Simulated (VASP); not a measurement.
# Ni(111) over its thickness, part 3 of 8

Aim: follow surface energy, work function and relaxation of Ni(111) with the number of layers.

VASP 6.6.1, plane waves and PAW; the level of theory is named at each step.

Still holding for the runs below: The magnetic state follows from one typed start and may not be the lowest.

So far. Step 3 (The bulk reference, job self-consistent run, k-mesh …): The run ends at a pressure of 0.15 GPa. Step 4 (Relaxing the slab, layers 4): The run ended after 8 ionic steps, 0.004 eV below its first step, once the forces on the free atoms met EDIFFG = -0.01.

## Step 5: The vacuum level, layers 4

Level of this step: PBE, spin-polarised from a ferromagnetic start; plane waves and PAW (Ni) (VASP).

A static run writes the electrostatic potential without exchange and correlation (LVHAR), which is flat in the vacuum and gives the level to count from. The dipole correction cancels the field that unlike faces would set up across the vacuum.

File INCAR:

```
SYSTEM = Ni
PREC = Normal
ENCUT = 320
EDIFF = 1E-06
NELM = 120
ISMEAR = 1
SIGMA = 0.15
LREAL = .FALSE.
ALGO = Fast
GGA = PE
NBANDS = 31
ISPIN = 2
MAGMOM = 1 1 1 1
LASPH = .TRUE.
LMAXMIX = 4
LORBIT = 11
LWAVE = .FALSE.
LCHARG = .FALSE.
KPAR = 4
IDIPOL = 3
LDIPOL = .TRUE.
DIPOL = 0.5 0.5 0.5
LVHAR = .TRUE.
LVACPOTAV = .TRUE.
```

File POSCAR:

```
Ni
1.0
    2.4861695742      0.0000000000      0.0000000000
    1.2430847871      2.1530860094      0.0000000000
    0.0000000000      0.0000000000     21.0898468708
Ni
4
Direct
    0.0000000000      0.0000000000      0.3569102080
    0.3333333300      0.3333333300      0.4519573454
    0.6666666700      0.6666666700      0.5480426546
    0.0000000000      0.0000000000      0.6430897920
```

File KPOINTS:

```
Automatic mesh
0
Gamma
15 15 1
0 0 0
```

The projector-augmented-wave data sets are Ni (PBE family, release 64).

Command:

```bash
$ mpirun -np 4 vasp_std
```

The log of the run:

```text
[... set-up lines as in an earlier step ...]
 entering main loop
       N       E                     dE             d eps       ncg     rms          rms(c)
DAV:   1     0.223684593744E+03    0.22368E+03   -0.13870E+04  3348   0.102E+03
DAV:   2    -0.106477351369E+02   -0.23433E+03   -0.22268E+03  3446   0.259E+02
DAV:   3    -0.242353638833E+02   -0.13588E+02   -0.13304E+02  3768   0.866E+01
DAV:   4    -0.243897085835E+02   -0.15434E+00   -0.15429E+00  3863   0.998E+00
DAV:   5    -0.243932069787E+02   -0.34984E-02   -0.34983E-02  4796   0.101E+00    0.191E+01
RMM:   6    -0.249384302098E+02   -0.54522E+00   -0.33224E+01  3748   0.564E+01    0.256E+01
RMM:   7    -0.255599578763E+02   -0.62153E+00   -0.84174E+00  3743   0.227E+01    0.275E+01
RMM:   8    -0.207553381141E+02    0.48046E+01   -0.29153E+00  3635   0.162E+01    0.107E+01
RMM:   9    -0.205432762628E+02    0.21206E+00   -0.80866E-01  3872   0.764E+00    0.142E+01
RMM:  10    -0.200146543776E+02    0.52862E+00   -0.16376E-01  3818   0.358E+00    0.269E+00
RMM:  11    -0.200734502060E+02   -0.58796E-01   -0.21940E-02  3790   0.987E-01    0.196E+00
RMM:  12    -0.203072865873E+02   -0.23384E+00   -0.11741E-01  4123   0.200E+00    0.108E+00
RMM:  13    -0.204319927318E+02   -0.12471E+00   -0.36255E-02  4020   0.972E-01    0.691E-01
RMM:  14    -0.204942239286E+02   -0.62231E-01   -0.72166E-03  4014   0.452E-01    0.933E-01
RMM:  15    -0.205157673873E+02   -0.21543E-01   -0.23946E-03  4061   0.285E-01    0.851E-01
RMM:  16    -0.205795131807E+02   -0.63746E-01   -0.11747E-02  4274   0.463E-01    0.345E-01
RMM:  17    -0.206182128528E+02   -0.38700E-01   -0.58831E-03  4195   0.296E-01    0.382E-01
RMM:  18    -0.206324753887E+02   -0.14263E-01   -0.27717E-03  4192   0.220E-01    0.241E-01
RMM:  19    -0.206335582361E+02   -0.10828E-02   -0.40847E-04  4024   0.128E-01    0.103E-01
RMM:  20    -0.206342393627E+02   -0.68113E-03   -0.11599E-04  3998   0.810E-02    0.449E-02
RMM:  21    -0.206359375177E+02   -0.16982E-02   -0.11948E-04  4141   0.506E-02    0.292E-02
RMM:  22    -0.206377051296E+02   -0.17676E-02   -0.17317E-04  4201   0.522E-02    0.612E-02
RMM:  23    -0.206383773881E+02   -0.67226E-03   -0.29698E-05  4073   0.318E-02    0.110E-02
RMM:  24    -0.206389379084E+02   -0.56052E-03   -0.19355E-05  3670   0.173E-02    0.771E-03
RMM:  25    -0.206392364636E+02   -0.29856E-03   -0.10420E-05  3368   0.110E-02    0.566E-03
RMM:  26    -0.206393568953E+02   -0.12043E-03   -0.42707E-06  3140   0.816E-03    0.307E-03
RMM:  27    -0.206394100652E+02   -0.53170E-04   -0.15900E-06  2930   0.515E-03    0.229E-03
RMM:  28    -0.206394371414E+02   -0.27076E-04   -0.69972E-07  2778   0.375E-03    0.193E-03
RMM:  29    -0.206394506393E+02   -0.13498E-04   -0.24422E-07  2619   0.300E-03    0.149E-03
RMM:  30    -0.206394554530E+02   -0.48137E-05   -0.82470E-08  2408   0.205E-03    0.568E-04
RMM:  31    -0.206394588321E+02   -0.33791E-05   -0.79576E-08  2507   0.194E-03    0.776E-04
RMM:  32    -0.206394591370E+02   -0.30487E-06   -0.21521E-08  1860   0.120E-03
 -----------------------------------------------------------------------------
|                                                                             |
|           W    W    AA    RRRRR   N    N  II  N    N   GGGG   !!!           |
|           W    W   A  A   R    R  NN   N  II  NN   N  G    G  !!!           |
|           W    W  A    A  R    R  N N  N  II  N N  N  G       !!!           |
|           W WW W  AAAAAA  RRRRR   N  N N  II  N  N N  G  GGG   !            |
|           WW  WW  A    A  R   R   N   NN  II  N   NN  G    G                |
|           W    W  A    A  R    R  N    N  II  N    N   GGGG   !!!           |
|                                                                             |
|     Did not find any points to average over, which means that no vacuum     |
|     field-free region was found. Please increase the size of  your cell     |
|     in the dimension of the dipole correction to obtain accurate            |
|     workfunction values.                                                    |
|                                                                             |
 -----------------------------------------------------------------------------

   1 F= -.20639459E+02 E0= -.20638012E+02  d E =-.434100E-02  mag=     2.7913
```

Run time: 43 s. Hardware: 4 MPI ranks of Intel Xeon Platinum 8488C (Sapphire Rapids), shared host; peak memory 0.77 GiB; 2.8 min of CPU time.

Parts of OUTCAR (step 5):

```text
   NELECT =      40.0000    total number of electrons

 dipolmoment           0.000000      0.000000      0.000000 electrons x Angstroem

 E-fermi :   0.5628

 spin component 1
 k-point     1 :       0.0000    0.0000    0.0000
  band No.  band energies     occupation
    ...
     20      -0.2382      1.00000
     21      -0.2382      1.00000
     22      -0.0917      1.00000
     23      -0.0917      1.00000
     24      -0.0838      1.00000
     25       0.8641     -0.00777
     26       5.3345      0.00000
     27       5.4158      0.00000
     28       6.6906      0.00000
     29       7.4823      0.00000
    ...

 k-point     2 :       0.0667    0.0000    0.0000
  band No.  band energies     occupation
    ...
     20      -0.5112      1.00000
     21      -0.4062      1.00000
     22      -0.2398      1.00000
     23      -0.0894      1.00000
     24       0.4165      1.02234
     25       1.3774     -0.00000
     26       5.4817      0.00000
     27       5.5444      0.00000
     28       6.8359      0.00000
     29       7.5937      0.00000
    ...

  Total       -1.3353183     -1.3353183     -0.0373331      0.0000000     -0.0000000      0.0000000
  in kB      -18.9509002    -18.9509002     -0.5298337      0.0000000     -0.0000000      0.0000000
  external PRESSURE =     -12.8105447 kB  Pullay stress =       0.0000000 kB

 POSITION                                       TOTAL-FORCE (eV/Angst)
 -----------------------------------------------------------------------------------
      0.00000      0.00000      7.52718         0.000000      0.000000      0.001957
      1.24308      0.71770      9.53171        -0.000000      0.000000      0.002386
      2.48617      1.43539     11.55814        -0.000000     -0.000000     -0.002386
      0.00000      0.00000     13.56267        -0.000000     -0.000000     -0.001957
 -----------------------------------------------------------------------------------
    total drift:                                0.000000     -0.000000      0.000000

  FREE ENERGIE OF THE ION-ELECTRON SYSTEM (eV)
  ---------------------------------------------------
  free  energy   TOTEN  =       -20.6394591370 eV

  energy  without entropy=      -20.6351181387  energy(sigma->0) =      -20.63801214

 vacuum level on the upper side and lower side of the slab         5.632         5.632

[... 9 parts as in an earlier step ...]

[... 14 further parts left out ...]
```

Numbers from this step:

- electronic cycles: 32
- Fermi energy: 0.5628 eV
- dipole moment: 0, 0, 0 e·Å
- vacuum levels: 5.644, 5.644 eV
- work functions of the upper and lower face: 5.081, 5.081 eV

Zero at the Fermi level. Planar average of the electrostatic potential against height:

| height (Å) | planar average of the electrostatic potential (eV) |
| --- | --- |
| 0.0 | 5.08 |
| 0.5 | 5.08 |
| 1.0 | 5.08 |
| 1.5 | 5.08 |
| 2.0 | 5.08 |
| 2.5 | 5.08 |
| 3.0 | 5.08 |
| 3.5 | 5.08 |
| 4.0 | 5.08 |
| 4.5 | 5.06 |
| 5.0 | 5.02 |
| 5.5 | 4.84 |
| 6.0 | 4.20 |
| 6.5 | 1.89 |
| 7.0 | -7.34 |
| 7.5 | -20.5 |
| 8.0 | -9.25 |
| 8.5 | -0.455 |
| 9.0 | -7.50 |
| 9.5 | -20.7 |
| 10.0 | -9.60 |
| 10.5 | -0.437 |
| 11.0 | -6.65 |
| 11.5 | -20.5 |
| 12.0 | -10.6 |
| 12.5 | -0.542 |
| 13.0 | -6.39 |
| 13.5 | -20.4 |
| 14.0 | -10.4 |
| 14.5 | 1.07 |
| 15.0 | 3.97 |
| 15.5 | 4.78 |
| 16.0 | 5.00 |
| 16.5 | 5.06 |
| 17.0 | 5.08 |
| 17.5 | 5.08 |
| 18.0 | 5.08 |
| 18.5 | 5.08 |
| 19.0 | 5.08 |
| 19.5 | 5.08 |
| 20.0 | 5.08 |
| 20.5 | 5.08 |

The vacuum level lies 5.08 eV above the Fermi level at the upper face; both faces agree, as the slab has next to no dipole.

The program found no field-free point at its default tolerance, and its printed vacuum level lies off the flat part of the planar average, by -0.01 eV at the upper face; the levels here are read from the flat part.

## Step 6: Surface relaxation, layers 5

System of this step: Ni(111). The cell holds 5 atoms: 5 Ni. Its edges and angles: a = 2.486 Å, b = 2.486 Å, c = 23.120 Å, α = 90.0°, β = 90.0°, γ = 60.0°. It derives from Ni. 5 layers of fcc Ni, cut at this functional's lattice. Vacuum lies along c.

File INCAR:

```
SYSTEM = Ni
PREC = Normal
ENCUT = 320
EDIFF = 1E-06
NELM = 120
ISMEAR = 1
SIGMA = 0.15
LREAL = .FALSE.
ALGO = Fast
GGA = PE
NBANDS = 36
ISPIN = 2
MAGMOM = 1 1 1 1 1
LASPH = .TRUE.
LMAXMIX = 4
LORBIT = 11
LWAVE = .FALSE.
LCHARG = .FALSE.
KPAR = 4
IBRION = 2
NSW = 50
ISIF = 2
EDIFFG = -0.01
POTIM = 0.4
MAXMIX = 40
```

File POSCAR:

```
Ni
1.0
    2.4861695742      0.0000000000      0.0000000000
    1.2430847871      2.1530860094      0.0000000000
    0.0000000000      0.0000000000     23.1197958278
Ni
5
Direct
    0.6666666700      0.6666666700      0.3243973300
    0.0000000000      0.0000000000      0.4121986600
    0.3333333300      0.3333333300      0.5000000000
    0.6666666700      0.6666666700      0.5878013400
    0.0000000000      0.0000000000      0.6756026700
```

KPOINTS is that of step 5.

Command:

```bash
$ mpirun -np 4 vasp_std
```

The log of the run:

```text
[banner, memory and clock lines left out]
running    4 mpi-ranks, on    1 nodes
[...]
LDA part: xc-table for (Slater+PW92), standard interpolation
 POSCAR, INCAR and KPOINTS ok, starting setup
[...]
entering main loop
       N       E                     dE             d eps       ncg     rms          rms(c)
DAV:   1     0.290628939416E+03    0.29063E+03   -0.17236E+04  3912   0.113E+03
DAV:   2    -0.108703442894E+02   -0.30150E+03   -0.28458E+03  3916   0.284E+02
DAV:   3    -0.306322226736E+02   -0.19762E+02   -0.18903E+02  4168   0.100E+02
DAV:   4    -0.308871177205E+02   -0.25490E+00   -0.25468E+00  4272   0.126E+01
[...]
RMM:  35    -0.261268491942E+02   -0.58449E-05   -0.17670E-07  2186   0.216E-03    0.147E-03
RMM:  36    -0.261268505864E+02   -0.13922E-05   -0.77461E-08  1754   0.142E-03    0.661E-04
RMM:  37    -0.261268507587E+02   -0.17233E-06   -0.12370E-08  1053   0.960E-04
   1 F= -.26126851E+02 E0= -.26126450E+02  d E =-.261269E+02  mag=     3.3813
[... from here on, the cycles between the ionic steps are left out ...]
   2 F= -.26129133E+02 E0= -.26128787E+02  d E =-.228238E-02  mag=     3.3806
   3 F= -.26129880E+02 E0= -.26129590E+02  d E =-.302885E-02  mag=     3.3797
   4 F= -.26129884E+02 E0= -.26129596E+02  d E =-.303304E-02  mag=     3.3797
   5 F= -.26129885E+02 E0= -.26129603E+02  d E =-.303402E-02  mag=     3.3796
   6 F= -.26130019E+02 E0= -.26129740E+02  d E =-.133939E-03  mag=     3.3790
   7 F= -.26130311E+02 E0= -.26130044E+02  d E =-.426670E-03  mag=     3.3774
   8 F= -.26130495E+02 E0= -.26130251E+02  d E =-.609913E-03  mag=     3.3735
[...]
reached required accuracy - stopping structural energy minimisation
```

Run time: 2.3 min. Hardware: 4 MPI ranks; peak memory 0.84 GiB; 9.1 min of CPU time.

OUTCAR, selected parts (step 6):

```text
  Total       -1.3587856     -1.3587856     -0.0225845      0.0000000     -0.0000000      0.0000000
  in kB      -17.5907916    -17.5907916     -0.2923777      0.0000000     -0.0000000      0.0000000
  external PRESSURE =     -11.8246537 kB  Pullay stress =       0.0000000 kB

 POSITION                                       TOTAL-FORCE (eV/Angst)
 -----------------------------------------------------------------------------------
      2.48617      1.43539      7.52661        -0.000000     -0.000000     -0.005707
      0.00000      0.00000      9.52930        -0.000000      0.000000     -0.000323
      1.24308      0.71770     11.55990         0.000000     -0.000000      0.000000
      2.48617      1.43539     13.59049         0.000000     -0.000000      0.000323
      2.48617      0.00000     15.59319         0.000000     -0.000000      0.005707
 -----------------------------------------------------------------------------------
    total drift:                                0.000000      0.000000     -0.000002

  FREE ENERGIE OF THE ION-ELECTRON SYSTEM (eV)
  ---------------------------------------------------
  free  energy   TOTEN  =       -26.1304946906 eV

  energy  without entropy=      -26.1297640796  energy(sigma->0) =      -26.13025115

 magnetization (x)
# of ion       s       p       d       tot
------------------------------------------
    1       -0.004  -0.024   0.726   0.697
    2       -0.006  -0.027   0.728   0.694
    3       -0.007  -0.028   0.700   0.665
    4       -0.006  -0.027   0.728   0.694
    5       -0.004  -0.024   0.726   0.697
--------------------------------------------------
tot         -0.029  -0.130   3.607   3.448

[... 1 part as in an earlier step ...]

[... 3 further parts left out ...]
[key lines of the parts left out:]
E-fermi :   1.3757
```

Step by step:

```csv
step,energy less that of the first step (eV),largest force (eV/Å)
1,0.0000,0.1406
2,-0.0023,0.0834
3,-0.0030,0.0271
4,-0.0030,0.0283
5,-0.0030,0.0335
6,-0.0032,0.0282
7,-0.0035,0.0180
8,-0.0036,0.0057
```

The atoms that moved most (Å):

```csv
atom,dx,dy,dz,length
Ni1,0.000,0.000,0.027,0.027
Ni5,0.000,0.000,-0.027,0.027
```

The relaxed structure:

```xyz
5
Lattice="2.4862 0.0000 0.0000 1.2431 2.1531 0.0000 0.0000 0.0000 23.1198" Properties=species:S:1:pos:R:3
Ni    2.4862    1.4354    7.5266
Ni    0.0000    0.0000    9.5293
Ni    1.2431    0.7177   11.5599
Ni    2.4862    1.4354   13.5905
Ni    0.0000    0.0000   15.5932
```

The run ended after 8 ionic steps, 0.004 eV below its first step, once the forces on the free atoms met EDIFFG = -0.01.

## Step 7: The vacuum level, layers 5

INCAR: that of step 6 with these lines changed.

```diff
@@ -19,7 +19,6 @@
 KPAR = 4
-IBRION = 2
-NSW = 50
-ISIF = 2
-EDIFFG = -0.01
-POTIM = 0.4
-MAXMIX = 40
+IDIPOL = 3
+LDIPOL = .TRUE.
+DIPOL = 0.5 0.5 0.5
+LVHAR = .TRUE.
+LVACPOTAV = .TRUE.
```

File POSCAR:

```
Ni
1.0
    2.4861695742      0.0000000000      0.0000000000
    1.2430847871      2.1530860094      0.0000000000
    0.0000000000      0.0000000000     23.1197958278
Ni
5
Direct
    0.6666666700      0.6666666700      0.3255480819
    0.0000000000      0.0000000000      0.4121707199
    0.3333333300      0.3333333300      0.5000000000
    0.6666666700      0.6666666700      0.5878292801
    0.0000000000      0.0000000000      0.6744519181
```

KPOINTS is that of step 6.

Command:

```bash
$ mpirun -np 4 vasp_std
```

The log of the run:

```text
[... set-up lines as in an earlier step ...]
 entering main loop
       N       E                     dE             d eps       ncg     rms          rms(c)
DAV:   1     0.290845422686E+03    0.29085E+03   -0.17244E+04  3912   0.113E+03
DAV:   2    -0.107873441166E+02   -0.30163E+03   -0.28469E+03  3920   0.283E+02
DAV:   3    -0.306329657367E+02   -0.19846E+02   -0.18982E+02  4156   0.100E+02
DAV:   4    -0.308892874372E+02   -0.25632E+00   -0.25610E+00  4292   0.127E+01
[...]
RMM:  35    -0.261304975309E+02   -0.54653E-05   -0.12851E-07  2630   0.197E-03    0.682E-04
RMM:  36    -0.261304997733E+02   -0.22424E-05   -0.99449E-08  2494   0.162E-03    0.510E-04
RMM:  37    -0.261305001332E+02   -0.35986E-06   -0.28108E-08  1651   0.104E-03
 [... a notice as in an earlier step ...]

   1 F= -.26130500E+02 E0= -.26130258E+02  d E =-.726440E-03  mag=     3.3736
```

Elapsed: 57 s, on 4 MPI ranks; peak memory 0.84 GiB; 3.7 min of CPU time.

From OUTCAR (step 7):

```text
  Total       -1.3658411     -1.3658411     -0.0245662      0.0000000     -0.0000000      0.0000000
  in kB      -17.6821330    -17.6821330     -0.3180329      0.0000000     -0.0000000      0.0000000
  external PRESSURE =     -11.8940996 kB  Pullay stress =       0.0000000 kB

 POSITION                                       TOTAL-FORCE (eV/Angst)
 -----------------------------------------------------------------------------------
      2.48617      1.43539      7.52661        -0.000000     -0.000000     -0.005592
      0.00000      0.00000      9.52930        -0.000000     -0.000000     -0.000674
      1.24308      0.71770     11.55990         0.000000      0.000000      0.000000
      2.48617      1.43539     13.59049         0.000000      0.000000      0.000674
      0.00000      0.00000     15.59319         0.000000     -0.000000      0.005592
 -----------------------------------------------------------------------------------
    total drift:                                0.000000      0.000000     -0.000002

  FREE ENERGIE OF THE ION-ELECTRON SYSTEM (eV)
  ---------------------------------------------------
  free  energy   TOTEN  =       -26.1305001332 eV

  energy  without entropy=      -26.1297736928  energy(sigma->0) =      -26.13025799

[... 3 parts as in an earlier step ...]

[... 1 further part left out ...]
[key lines of the parts left out:]
E-fermi :   1.3768
```

The vacuum level lies 5.03 eV above the Fermi level at the upper face; both faces agree, as the slab has next to no dipole.

The program found no field-free point at its default tolerance, and its printed vacuum level lies off the flat part of the planar average, by -0.01 eV at the upper face; the levels here are read from the flat part.

(Continued in part 4 of 8.)

[Lines on the potential files, build, host, timing and source positions are cut from VASP's logs without a mark.]

[Logs are printed without paths, hosts, clocks, repeated set-up lines and the standing remarks that a program may print on its own settings, such as how far it seeks lower states.]

[Hosts, paths, dates, database ids (printed as entryN), source tags and the programs' standing remarks are cut or masked in the printed files.]

[Runs that stopped without an error message from VASP are left out.]

[In band tables of VASP the shares of atoms and orbitals are scaled to a sum of 1 inside the atoms' spheres.]
